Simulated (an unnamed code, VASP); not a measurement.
# Cross-check of Cd (Cd strained to the junction's net) between VASP and the unnamed code

Aim: how closely do two programs agree when they are given the same cell, functional and k mesh? The structure shown is the end of the unnamed-code relaxation below.

Calculated with the unnamed code; plane waves, with VASP 6.6.1 beside it; PBE.

**1. Set-up**

Symmetry: P6_3/mmc, No. 194, hexagonal system. Conventional cell: a = 3.030 Å, b = 3.030 Å, c = 5.882 Å, α = 90.00°, β = 90.00°, γ = 120.00°. Nearest to Cd lie 6 Cd at 3.03 Å.

**2. The unnamed code: relaxation, PBE**

The unnamed code runs on its default PAW (the set named soft_2) files.

This run makes the geometry at which the two programs are then compared.

Contents of input.yaml:

```yaml
crystal:
  lattice:
    - [3.03, 0.0, 0.0]
    - [-1.515, 2.6240569735, 0.0]
    - [0.0, 0.0, 5.7]
  atoms:
    - { symbol: Cd, position: [0.0, 0.0, 0.0] }
    - { symbol: Cd, position: [0.3333333333, 0.6666666667, 0.5] }
kpoints:
  mp_grid: { grid: [12, 12, 6] }
scf:
  occupations: { method: fermi_dirac, width: 0.1 }
  max_iter: 150
hamiltonian:
  xc: pbe
relax:
  f_tol: 0.01
  max_steps: 40
  cell: { fix: [a, b, angles] }
```

Started as:

```console
$ dft run input.yaml --threads 4 --pin off --max-ram 10240MiB --backend cpu --events-out ev --progress --plain --runs-dir out
```

Numbers of over 12 decimals in the logs are rounded to 6 here.

The log of the run:

```text
Engine: dft, x86_64-unknown-linux-gnu
Pseudopotentials: kind: paw
Pseudopotential: Cd, paw, valence charge 20, recommended cutoff 420 eV (normal), Cd.paw
Functional definition: PBE
  parameter kappa = 0.804
  parameter beta = 0.066725
  exchange = pbe_x(kappa = kappa, mu = beta*pi^2/3)
  correlation = pbe_c(beta = beta)
Crystal: 2 atoms, lattice volume = 45.320 Å³
Basis set: ecut = 420 eV, 871 PW (Γ), exchange–correlation on 48×48×80 points (8 copies of the dense FFT grid, shifted against one another)
Bands: 24, of which v1, the nominal top of the filled ones, is band 20 counted from 1 (19 counted from 0)
Symmetry: 24 space group operations
Space group: P63/mmc (ITA 194), of the structure as read, at distance tolerance 3.6e-5 Å
k-points: 76 of 864
Non-local potential: Cd, projectors of the file, l = 0: 3, l = 1: 2, l = 2: 2, l = 3: 1
PAW form: soft (Blöchl's): semilocal exchange-correlation on the pseudo side does not see the compensation charge
PAW one-centre angular grid: Cd, 590 points (default); XC on 64 Gauss nodes
Initial density: superposition of atomic densities (neutral atoms: chi_scale 0, normalization atom), corrected by the library's trained network
Initial wavefunctions: pseudopotential atomic-orbital guess
Functional: x = pbe(κ = 0.804, μ = 0.219515), c = pbe(β = 0.066725)
SCF iter   1: F=—  HF=-16508.912559 eV  |F-HF|=—  |Δ(HF+E_count)|=         —  Δρ=7.33e-4  dr2=2.25e-4  ethr=1.77e-3  ⟨swp⟩=5.5  Hψ=6955  notcnv=0
preconditioner: auto → Kerker (q_TF=auto, 2.672 Å⁻¹)  [metal: Δε(μ)=0.084 eV  Ē_g=12.992 eV  σ=0.100 eV  W_gap=0.21  n_scr=22 (ndim 8)  ℏωp=27.0 eV  f_vac=0.000  D(μ)=0.64/eV (n_scr^D=2)]
SCF iter   2: F=—  HF=-16508.913097 eV  |F-HF|=—  |Δ(HF+E_count)|=   5.39e-4  Δρ=4.78e-4  dr2=1.06e-4  ethr=5.63e-7  ⟨swp⟩=2.9  Hψ=4076  notcnv=0
SCF iter   3: F=—  HF=-16508.913126 eV  |F-HF|=—  |Δ(HF+E_count)|=   2.89e-5  Δρ=7.90e-5  dr2=3.39e-6  ethr=2.65e-7  ⟨swp⟩=2.8  Hψ=2753  notcnv=0
SCF iter   4: F=—  HF=-16508.913130 eV  |F-HF|=—  |Δ(HF+E_count)|=   3.62e-6  Δρ=5.57e-5  dr2=7.48e-7  ethr=8.46e-9  ⟨swp⟩=2.0  Hψ=2838  notcnv=0
iter 5 did not close the SCF: its close was put off for the readings that it lacked (scf_convergence_deferred on its scf_iter line)
SCF iter   5: F=-16508.913130 eV  HF=-16508.913130 eV  |F-HF|=5.48e-8  |Δ(HF+E_count)|=   1.24e-7  Δρ=1.57e-5  dr2=5.27e-8  ethr=1.87e-9  ⟨swp⟩=2.1  Hψ=2858  notcnv=0
SCF iter   6: F=-16508.913130 eV  HF=-16508.913130 eV  |F-HF|=1.00e-9  |Δ(HF+E_count)|=   6.99e-8  Δρ=2.89e-6  dr2=2.79e-9  ethr=1.32e-10  ⟨swp⟩=2.0  Hψ=5701  notcnv=0
SCF 1 converged in 6 iterations: F = -16508.913130 eV  dr2 = 2.79e-9
  greatest PAW one-centre occupation: 1.000 electrons in one spin orbital (limit 2), on the Cd atom at site 1 (counted from 0), in its partial waves of l = 0
relax step   1: F+E_penalty+E_count = -16508.91312985 eV  Δ(F+E_penalty+E_count) = +0.000e0 eV  max|allowed force component| = 7.401e-17 eV/Å  Δτ_max = 0.0000 Å  P = +0.426 GPa  Ω = 45.320 Å³  fix = [a, b, alpha, beta, gamma]  reactions: a -0.209, b -0.209 GPa  (6 SCF iters, dr2 threshold 1.00e-7 eV, accepted)
[...]
relax step   2: F+E_penalty+E_count = -16508.91899402 eV  Δ(F+E_penalty+E_count) = -5.864e-3 eV  max|allowed force component| = 2.776e-17 eV/Å  Δτ_max = 0.0000 Å  P = -0.242 GPa  Ω = 46.137 Å³  energy of the carried Pulay correction = -3.089e-4 eV  fix = [a, b, alpha, beta, gamma]  reactions: a -0.733, b -0.733 GPa  (5 SCF iters, dr2 threshold 2.00e-7 eV, accepted)
[...]
relax step   3: F+E_penalty+E_count = -16508.92030590 eV  Δ(F+E_penalty+E_count) = -1.312e-3 eV  max|allowed force component| = 7.401e-17 eV/Å  Δτ_max = 0.0000 Å  P = -0.694 GPa  Ω = 46.771 Å³  energy of the carried Pulay correction = -5.428e-4 eV  fix = [a, b, alpha, beta, gamma]  reactions: a -1.062, b -1.062 GPa  (5 SCF iters, dr2 threshold 2.00e-7 eV, accepted)
[...]
relax step   4: F+E_penalty+E_count = -16508.92080904 eV  Δ(F+E_penalty+E_count) = -5.031e-4 eV  max|allowed force component| = 8.789e-17 eV/Å  Δτ_max = 0.0000 Å  P = -0.700 GPa  Ω = 46.771 Å³  fix = [a, b, alpha, beta, gamma]  reactions: a -1.066, b -1.066 GPa  stress off target by 3.04e-2 GPa on what of the cell is left free  SCF on the basis re-selected at this cell (its energy is not comparable with the rows above)  (6 SCF iters)
basis re-selected at this cell: Δ(F+E_penalty+E_count) = -5.031e-4 eV, ΔP = -0.006 GPa vs the last step (what re-selecting the basis moved, of the pressure what is left beyond the Pulay correction that the steps carried, after the strain that the cell walked since its last selection, with what the two solves' SCF thresholds leave and, on support functions, any second-order correction that the steps lacked; it is no m [...]
SCF converged after 6 iterations
Free energy (F): -16508.920809 eV
Harris-Foulkes:  -16508.920809 eV  (|F-HF|=3.64e-12)
Internal energy: -16508.903364 eV  (E = F + TS)
E sigma→0 (E₀):  -16508.912086 eV
Entropy (-TS):   -0.017446 eV (-8.723 meV/atom)
Fermi energy:    13.286456 eV
--- Per-component energies (eV) ---
  E_band       = -841.371437
  E_kinetic    = 1008.851299
  E_local      = -6157.772169  (includes V_loc(G=0)·N_el)
  E_nonlocal   = 64.160056
  E_hartree    = 2881.984071
  E_xc         = -353.812894
  E_vxc        = -443.727872  (∫ρ·V_xc dr)
  E_paw        = -8164.226523  (= ΣΔE_a)
  E_vpaw       = -1076.850863  (= ΣTr[D̂ρ^β])
  E_aug_tail   = 0.000025  (compensation charges beyond the density's cutoff)
  E_ewald      = -5788.087226
  E_smearing   = -0.017446  (= −TS)
  E_closure    = 0.000000  (closes the sum)
  Σ components = -16508.920809   (vs F -16508.920809, Δ=0.00e0)
--- Forces (eV/Å), atoms counted from 1 ---
  atom   1  Cd     0.00000000     0.00000000     0.00000000
  atom   2  Cd     0.00000000    -0.00000000     0.00000000
  max |Σ_I F_I| component: 3.70e-17 eV/Å
--- Stress (GPa, compression-positive) ---
       -1.065628      -0.000000       0.000000
       -0.000000      -1.065628       0.000000
        0.000000       0.000000       0.030363
  P = ⅓ Tr σ = -0.7003 GPa (-7.003 kbar)
--- Relaxed structure (3 steps of the walk, 3 accepted, 1 SCFs on fresh bases) ---
  F+E_penalty+E_count = -16508.92080904 eV   max|allowed force component| = 8.789e-17 eV/Å   (the final SCF, on the basis selected at the relaxed cell)
  cell:  # Å, volume = 46.7708 Å³
    - [3.030000, 0, 0.0]
    - [-1.515000, 2.624057, 0.0]
    - [0.0, 0.0, 5.882461]
  atoms:
    - { symbol: Cd, position: [9.251858539620026e-18, -5.0885221963063406e-17, 0.0] }
    - { symbol: Cd, position: [0.333333, 0.666667, 0.5] }
```

It took 12 s on 4 threads of Intel Xeon at 2.50GHz (Skylake/Cascade Lake), shared host; peak memory 0.4 GiB.

**3. VASP: single point, PBE**

The same cell, functional, mesh and smearing now go to VASP, with its own data sets.

Lines of VASP's logs that name or quote its potential files are left out.

Contents of INCAR:

```
SYSTEM = Cd
ALGO = Normal
EDIFF = 1E-6
ENCUT = 520
GGA = PE
ISIF = 2
ISMEAR = -1
LASPH = .True.
LCHARG = .False.
LREAL = .False.
LWAVE = .False.
NBANDS = 19
NELM = 100
PREC = Accurate
SIGMA = 0.1
```

Contents of POSCAR:

```
Cd
1.0
    3.0300000000      0.0000000000      0.0000000000
   -1.5150000000      2.6240569735      0.0000000000
    0.0000000000      0.0000000000      5.8824606999
Cd
2
Direct
    0.0000000000      0.0000000000      0.0000000000
    0.3333333333      0.6666666667      0.5000000000
```

Contents of KPOINTS:

```
k-points
0
Gamma
  12 12 6
  0 0 0
```

The projector-augmented-wave data sets are Cd (PBE family, release 64).

Started as:

```console
$ mpirun -np 1 vasp_std > vasp.out
```

The log of the run:

```text
[banner, memory and clock lines left out]
POSCAR found type information on POSCAR Cd
 POSCAR found :  1 types and       2 ions
 LDA part: xc-table for (Slater+PW92), standard interpolation
 POSCAR, INCAR and KPOINTS ok, starting setup
 FFT: planning ... GRIDC
 FFT: planning ... GRID_SOFT
 FFT: planning ... GRID
 WAVECAR not read
 entering main loop
N       E                     dE             d eps       ncg     rms          rms(c)
DAV:   1     0.175557799663E+03    0.17556E+03   -0.13181E+04  2944   0.125E+03
DAV:   2     0.263646505049E+01   -0.17292E+03   -0.16626E+03  3001   0.328E+02
DAV:   3    -0.158457399278E+01   -0.42210E+01   -0.42138E+01  3298   0.585E+01
DAV:   4    -0.159212215148E+01   -0.75482E-02   -0.75477E-02  3199   0.238E+00
DAV:   5    -0.159214710315E+01   -0.24952E-04   -0.24951E-04  3185   0.130E-01    0.372E+00
DAV:   6    -0.151006161719E+01    0.82085E-01   -0.21690E-01  3185   0.535E+00    0.308E+00
DAV:   7    -0.150752476588E+01    0.25369E-02   -0.22072E-02  3149   0.134E+00    0.157E+00
DAV:   8    -0.150833379047E+01   -0.80902E-03   -0.32796E-03  3074   0.666E-01    0.843E-02
DAV:   9    -0.150839211761E+01   -0.58327E-04   -0.32512E-05  3300   0.561E-02    0.325E-02
DAV:  10    -0.150843084901E+01   -0.38731E-04   -0.35622E-05  3100   0.579E-02    0.283E-03
DAV:  11    -0.150843074164E+01    0.10737E-06   -0.26563E-08  1840   0.133E-03
   1 F= -.15084307E+01 E0= -.14997101E+01  d E =-.174412E-01
```

From OUTCAR (step 3):

```text
 ion  position               nearest neighbor table
   1  0.000  0.000  0.000-   2 3.42   2 3.42   2 3.42   2 3.42   2 3.42   2 3.42
   2  0.333  0.667  0.500-   1 3.42   1 3.42   1 3.42   1 3.42   1 3.42   1 3.42

----------------------------------------------------------------------------------------

  volume of cell :      46.7708

  direct lattice vectors                    reciprocal lattice vectors
     3.030000000  0.000000000  0.000000000     0.330033003  0.190544643  0.000000000
    -1.515000000  2.624056974  0.000000000     0.000000000  0.381089287  0.000000000
     0.000000000  0.000000000  5.882460700     0.000000000  0.000000000  0.169996886

 Following reciprocal coordinates:
            Coordinates               Weight
  0.000000  0.000000  0.000000      1.000000
  0.083333  0.000000  0.000000      6.000000
  0.166667 -0.000000  0.000000      6.000000
  0.250000 -0.000000  0.000000      6.000000
  0.333333  0.000000  0.000000      6.000000
  0.416667  0.000000  0.000000      6.000000
  0.500000 -0.000000  0.000000      3.000000
  0.083333  0.083333  0.000000      6.000000
  0.166667  0.083333  0.000000     12.000000
  0.250000  0.083333  0.000000     12.000000
  0.333333  0.083333  0.000000     12.000000
  0.416667  0.083333  0.000000     12.000000
  0.166667  0.166667  0.000000      6.000000
  0.250000  0.166667  0.000000     12.000000
  0.333333  0.166667  0.000000     12.000000
  0.416667  0.166667  0.000000      6.000000
  0.250000  0.250000  0.000000      6.000000
  0.333333  0.250000  0.000000     12.000000
  0.333333  0.333333  0.000000      2.000000
  0.000000  0.000000  0.166667      2.000000
  0.083333  0.000000  0.166667     12.000000
  0.166667 -0.000000  0.166667     12.000000
  0.250000 -0.000000  0.166667     12.000000
  0.333333  0.000000  0.166667     12.000000
 [... further k-points ...]
[...]
4      -6.5821      2.00000
      5      -6.5610      2.00000
      6      -6.4027      2.00000
      7      -6.3653      2.00000
      8      -6.1445      2.00000
      9      -6.1123      2.00000
     10      -5.8869      2.00000
     11      -2.4458      2.00000
     12       1.6705      1.99925
     13       3.4658      0.00009
     14       5.9147      0.00000
     15       7.8412      0.00000
     16      10.0294      0.00000
     17      11.1013      0.00000
     18      11.9400      0.00000
     19      13.0744      0.00000

 k-point    15 :       0.3333    0.1667    0.0000
  band No.  band energies     occupation
      1      -7.0646      2.00000
      2      -6.9077      2.00000
      3      -6.9023      2.00000
      4      -6.6043      2.00000
      5      -6.4557      2.00000
      6      -6.4066      2.00000
      7      -6.2066      2.00000
      8      -6.1392      2.00000
      9      -6.0588      2.00000
     10      -5.8505      2.00000
     11      -0.8099      2.00000
     12       3.0412      0.00595
     13       3.5215      0.00005
     14       4.9166      0.00000
     15       7.0452      0.00000
     16       7.6950      0.00000
     17       9.0555      0.00000
     18      11.3506      0.00000
     19      12.6612      0.00000

 k-point    16 :       0.4167    0.1667    0.0000
  band No.  band energies     occupation
      1      -7.0942      2.00000
      2      -6.9378      2.00000
      3      -6.9310      2.00000
      4      -6.5994      2.00000
      5      -6.5019      2.00000
      6      -6.3370      2.00000
      7      -6.1487      2.00000
      8      -6.1460      2.00000
      9      -5.9385      2.00000
     10      -5.9226      2.00000
     11       1.0670      2.00000
     12       1.2065      1.99999
     13       4.7517      0.00000
     14       5.4245      0.00000
     15       6.0041      0.00000
     16       7.1914      0.00000
     17       7.7617      0.00000
     18      11.1468      0.00000
     19      12.5256      0.00000

 k-point    17 :       0.2500    0.2500    0.0000
  band No.  band energies     occupation
      1      -6.8566      2.00000
      2      -6.8503      2.00000
      3      -6.7973      2.00000
      4      -6.6253      2.00000
      5      -6.4838      2.00000
      6      -6.4447      2.00000
      7      -6.3480      2.00000
      8      -6.2028      2.00000
      9      -6.1804      2.00000
     10      -5.8638      2.00000
     11      -0.9675      2.00000
     12       3.0177      0.00752
     13       4.8049      0.00000
     14       4.9619      0.00000
     15       5.4933      0.00000
     16       9.1784      0.00000
     17       9.4031      0.00000
     18      10.1076      0.00000
     19      11.3375      0.00000

 [... further k-points ...]

------------------------ aborting loop because EDIFF is reached ----------------------------------------

  FORCE on cell =-STRESS in cart. coord.  units (eV):
  Direction    XX          YY          ZZ          XY          YZ          ZX
  --------------------------------------------------------------------------------------
  augment    65.47282    65.47283    65.78690     0.00001     0.00000     0.00000
  -------------------------------------------------------------------------------------
  Total       -0.2204057     -0.2204057      0.0510569      0.0000000     -0.0000000      0.0000000
  in kB       -7.5502003     -7.5502003      1.7490008      0.0000000     -0.0000000      0.0000000
  external PRESSURE =      -4.4504666 kB  Pullay stress =       0.0000000 kB

 VOLUME and BASIS-vectors are now :
 -----------------------------------------------------------------------------
  energy-cutoff  :      520.00
  volume of cell :       46.77
      direct lattice vectors                 reciprocal lattice vectors
     3.030000000  0.000000000  0.000000000     0.330033003  0.190544643  0.000000000
    -1.515000000  2.624056974  0.000000000     0.000000000  0.381089287  0.000000000
     0.000000000  0.000000000  5.882460700     0.000000000  0.000000000  0.169996886

 POSITION                                       TOTAL-FORCE (eV/Angst)
 -----------------------------------------------------------------------------------
      0.00000      0.00000      0.00000         0.000000      0.000000      0.000000
     -0.00000      1.74937      2.94123        -0.000000      0.000000      0.000000
 -----------------------------------------------------------------------------------
    total drift:                                0.000000     -0.000000     -0.000000

  FREE ENERGIE OF THE ION-ELECTRON SYSTEM (eV)
  ---------------------------------------------------
  free  energy   TOTEN  =        -1.5084307416 eV

  energy  without entropy=       -1.4909894969  energy(sigma->0) =       -1.49971012

[... 7 further parts left out ...]
```

The run ends at a pressure of -0.45 GPa.

**4. Comparison**

Known differences besides the potentials themselves: the data sets hold 40 valence electrons in the unnamed code (on its default PAW (the set named soft_2) files) and 24 in VASP; the cutoff is 420 eV in the unnamed code and 520 eV in VASP; the unnamed code's pressure holds a Pulay correction, VASP's none. Total energies have different zeros and are not compared.

Both answers:

| quantity | unnamed code | VASP | difference |
| --- | --- | --- | --- |
| pressure (GPa) | -0.70 | -0.45 | -0.26 |

**5. Results**

```
difference in pressure (single point, PBE) : -0.26 GPa
```

**Reading.** The difference in pressure is -0.26 GPa (single point, PBE), within the 1 GPa picked in this series as the mark of a large difference. The data sets hold unlike numbers of valence electrons (40 in the unnamed code and 24 in VASP), so part of the differences may come from the potentials. 1 further pair of this series is not shown here. Such differences can come from data sets, numerical settings and the points named under the comparisons, not from the functional's error against experiment.

[Lines on the potential files, build, host, timing and source positions are cut from VASP's logs without a mark.]

[Logs are printed without paths, hosts, clocks, repeated set-up lines and the standing remarks that a program may print on its own settings, such as how far it seeks lower states.]

[Hosts, paths, dates, database ids (printed as entryN), source tags and the programs' standing remarks are cut or masked in the printed files.]

[VASP runs that did not converge can be left out without a line of their own.]
